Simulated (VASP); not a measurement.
These are PBE GGA, VASP's PBE PAW potentials (set 64) (plane waves; VASP) values and carry that method's errors.

Input for VASP

KPOINTS:
```
Automatic
0
Gamma
 7 7 4
```

### INCAR
```
SYSTEM = Er
PREC = Accurate; ENCUT = 300; LREAL = .FALSE.
LASPH = .TRUE.
EDIFF = 1E-6; NELM = 100; ALGO = Normal
LMAXMIX = 6
ISMEAR = -1; SIGMA = 0.1
GGA = PE
ISPIN = 2; MAGMOM = 2*3.0
ISIF = 2
LWAVE = .FALSE.; LCHARG = .FALSE.; LORBIT = 11
```

**POSCAR**
```
Er
1
    1.7800000000    -3.0830500000     0.0000000000
    1.7800000000     3.0830500000     0.0000000000
    0.0000000000     0.0000000000     5.5900000000
Er
2
Direct
  0.3333330000   0.6666670000   0.2500000000
  0.6666670000   0.3333330000   0.7500000000
```

POTCAR, in this order: Er (PBE.64 set). Program: vasp_std.

At this cut-off the stress carries a Pulay error, which pulls relaxed volumes low.

Task: What does the run give for the energy per atom (σ→0), cell moment, pressure, band gap (on the k-mesh)?

Result: 
The energy per atom (σ→0) is -4.996 eV/atom and the cell moment is 4.74 μB. The band gap (on the k-mesh) is none (metal, semimetal or under 0.01 eV) and the pressure comes out as 1.20 GPa.

**OSZICAR**
```
...
DAV:  30    -0.102039494486E+02   -0.33039E-04   -0.45819E-05  4363   0.892E-02    0.949E-02
DAV:  31    -0.102039871793E+02   -0.37731E-04   -0.20653E-05  4728   0.542E-02    0.733E-02
DAV:  32    -0.102040030482E+02   -0.15869E-04   -0.70319E-06  2861   0.325E-02    0.515E-02
DAV:  33    -0.102040103017E+02   -0.72535E-05   -0.66360E-06  2822   0.424E-02    0.349E-02
DAV:  34    -0.102040077137E+02    0.25880E-05   -0.20033E-06  2322   0.221E-02    0.205E-02
DAV:  35    -0.102040093816E+02   -0.16679E-05   -0.16278E-06  1911   0.195E-02    0.818E-03
DAV:  36    -0.102040087007E+02    0.68085E-06   -0.10739E-06  1602   0.234E-02
   1 F= -.10204009E+02 E0= -.99920932E+01  d E =-.423831E+00  mag=     4.7356
```

The structure is a typed hcp Er crystal, run ferromagnetic. The 4f electrons are in the valence, with neither a Hubbard U nor spin–orbit coupling, so PBE leaves partly filled 4f bands at the Fermi level, a known failure for such localised shells. The moment is spin only, for two atoms, and lacks erbium's large orbital part. With these flat bands the smearing term is large (-0.42 eV per cell), so the σ→0 energy is only a rough extrapolation. The cell was not relaxed at this level.
